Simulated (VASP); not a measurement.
A run of VASP 6.6.1 is set up as follows.

File POSCAR:

```
LaTiO3
1.0
   -3.8794060000      0.0000000000      0.0000000000
   -0.0061950000      4.0051970000      0.0000000000
    0.0000000000      0.0000000000    -19.2597000000
O Ti La
6 2 2
Direct
    0.5151370000      0.0068440000      0.8499250000
    0.5406490000      0.9331530000      0.6436920000
    0.9622100000      0.4635000000      0.8549640000
    0.9760970000      0.5159830000      0.6448720000
    0.5373140000      0.4539630000      0.9598160000
    0.4499860000      0.5207410000      0.7496200000
    0.4900700000      0.4930010000      0.8435510000
    0.4793110000      0.4905500000      0.6409410000
    0.9796160000      0.0322920000      0.9399960000
    0.9616600000      0.0340840000      0.7422920000
```

The input INCAR.step1:

```
PREC = Accurate ; ENCUT = 520
ISMEAR = 0 ; SIGMA = 0.1
LREAL = F ; LASPH = T
NELM = 100 ; LMAXMIX = 6
NBANDS = 52 ; GGA = PE
ALGO = Normal ; EDIFF = 1E-4
LWAVE = T ; LCHARG = F
```

The input INCAR.step2:

```
PREC = Accurate ; ENCUT = 520
EDIFF = 1E-6 ; ISMEAR = -1
SIGMA = 0.1 ; LREAL = F
LASPH = T ; NELM = 100
ALGO = Normal ; ISIF = 2
LWAVE = F ; LCHARG = F
LMAXMIX = 6 ; METAGGA = R2SCAN
LMIXTAU = T ; LORBIT = 11
NBANDS = 52 ; ISTART = 1
```

File KPOINTS:

```
Automatic mesh
0
Gamma
  5 5 1
  0.5 0 0
```

Potentials or basis: VASP PAW PBE potentials, release 64 (O, Ti_sv, La).

The run is started by

```sh
$ cat potpaw_PBE.64/O/POTCAR potpaw_PBE.64/Ti_sv/POTCAR potpaw_PBE.64/La/POTCAR > POTCAR
$ cp INCAR.step1 INCAR
$ mpirun -np 1 vasp_std > vasp.out
$ cp INCAR.step2 INCAR
$ mpirun -np 1 vasp_std > vasp.out
```

**Question.** What does it give for the band gap on the k mesh?

**Answer.** None (metal or under the smearing width).

**Question.** What does it give for the largest force?

**Answer.** 3.832 eV/Å.

Forces in eV/Å, atoms in the order of the input:
```
O    0.714 -1.257  0.230
O    1.134  3.650 -0.284
O   -2.713  0.858  0.717
O   -1.188 -1.895 -0.224
O    0.402 -0.187  0.338
O   -0.168 -0.802  2.359
Ti   1.381  0.783 -2.993
Ti   0.254 -0.642 -1.596
La   0.175 -0.023 -0.284
La   0.011 -0.484  1.738
```

Caveat: the PAW data sets were made with another functional, which shifts forces and pressure a little; semilocal functionals often make such compounds metallic where correlation or magnetic order opens a gap, which also shifts bond lengths. Spin-orbit coupling is left out, which matters for the levels of La.

Cost: the r2SCAN single point behind this (10 atoms in its input) took 22 min of wall time on one MPI rank of Intel Xeon 6975P-C (Granite Rapids). The host was shared, so the time is rough.
